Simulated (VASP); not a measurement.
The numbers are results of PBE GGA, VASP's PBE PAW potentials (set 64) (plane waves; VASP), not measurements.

VASP ran on this input.

### KPOINTS
```
Automatic mesh
0
Gamma
12 12 12
0 0 0
```

### INCAR
```
SYSTEM = HgS
PREC = Accurate
ENCUT = 500
EDIFF = 1E-6
NELM = 100
ALGO = Normal
LREAL = .FALSE.
LASPH = .TRUE.
ISMEAR = 1
SIGMA = 0.1
GGA = PE
LMAXMIX = 6
LWAVE = .FALSE.
LCHARG = .FALSE.
IBRION = 2
ISIF = 3
NSW = 40
EDIFFG = -0.02
PSTRESS = 300
```

POSCAR:
```
HgS
1
   -0.0000000000     2.7230946132     2.7230946132
    2.7230946132    -0.0000000000     2.7230946132
    2.7230946132     2.7230946132     0.0000000000
Hg S
1 1
Direct
  1.0000000000   1.0000000000   1.0000000000
  0.2500000000   0.2500000000   0.2500000000
```

POTCAR, in this order: Hg S (PBE.64 set). Program: vasp_std.

Output

### OSZICAR
```
       N       E                     dE             d eps       ncg     rms          rms(c)
DAV:   1     0.120602098048E+03    0.12060E+03   -0.92805E+03  1888   0.126E+03
DAV:   2     0.510990941721E+00   -0.12009E+03   -0.11430E+03  2082   0.300E+02
DAV:   3    -0.406889289440E+01   -0.45799E+01   -0.45628E+01  2247   0.610E+01
DAV:   4    -0.410241136214E+01   -0.33518E-01   -0.33512E-01  2097   0.546E+00
DAV:   5    -0.410285170525E+01   -0.44034E-03   -0.44034E-03  2242   0.625E-01    0.187E+01
DAV:   6    -0.361646246386E+01    0.48639E+00   -0.97054E-01  2762   0.162E+01    0.130E+01
DAV:   7    -0.359721347929E+01    0.19249E-01   -0.31875E-01  1932   0.498E+00    0.384E+00
DAV:   8    -0.359182479331E+01    0.53887E-02   -0.44517E-02  2037   0.329E+00    0.475E-01
DAV:   9    -0.359155370156E+01    0.27109E-03   -0.49242E-03  2117   0.110E+00    0.140E-01
DAV:  10    -0.359156682203E+01   -0.13120E-04   -0.21589E-04  2077   0.232E-01    0.449E-02
DAV:  11    -0.359158248662E+01   -0.15665E-04   -0.30670E-05  2022   0.553E-02    0.933E-03
DAV:  12    -0.359158344480E+01   -0.95818E-06   -0.61289E-06  2235   0.421E-02
   1 F= 0.39702805E+01 E0= 0.39702371E+01  d E =0.397028E+01
```

File OUTCAR:
```
------------------------ aborting loop because EDIFF is reached ----------------------------------------
  FORCE on cell =-STRESS in cart. coord.  units (eV):
  Direction    XX          YY          ZZ          XY          YZ          ZX
  --------------------------------------------------------------------------------------
  Total        7.5515198      7.5515198      7.5515198      0.0000000      0.0000000     -0.0000000
  in kB      299.5896196    299.5896196    299.5896196      0.0000000      0.0000000     -0.0000000
  external PRESSURE =      -0.4103804 kB  Pullay stress =     300.0000000 kB
  volume of cell :       40.38
      direct lattice vectors                 reciprocal lattice vectors
     0.000000000  2.723094613  2.723094613    -0.183614626  0.183614626  0.183614626
     2.723094613  0.000000000  2.723094613     0.183614626 -0.183614626  0.183614626
     2.723094613  2.723094613  0.000000000     0.183614626  0.183614626 -0.183614626
  FREE ENERGIE OF THE ION-ELECTRON SYSTEM (eV)
  ---------------------------------------------------
  free  energy   TOTEN  =        -3.5915834448 eV

  energy  without entropy=       -3.5917136856  energy(sigma->0) =       -3.59162686
  enthalpy is  TOTEN    =         3.9702805346 eV   P V=        7.5618639794

 reached required accuracy - stopping structural energy minimisation
```
(Selected blocks of OUTCAR.)

The compound is HgS in the zinc blende structure, metacinnabar; cinnabar is the stable form. It was relaxed first under an external pressure of 30 GPa.
